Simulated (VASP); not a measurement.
All values below come from PBEsol GGA, VASP's PBE PAW potentials (set 64) (plane waves; VASP).

Gaps are without spin-orbit coupling. The MgO here is a hypothetical hexagonal form, not the stable rock salt.

### Question
Order these relaxed crystals by band gap, smallest first: HgS, P3_221 (154); InSe, C2/m (12); TeO2, P2_12_12_1 (19); MgO, P6_3/mmc (194).

### Answer
InSe, C2/m (12) (0.67 eV), HgS, P3_221 (154) (1.22 eV), TeO2, P2_12_12_1 (19) (2.93 eV), MgO, P6_3/mmc (194) (3.28 eV)
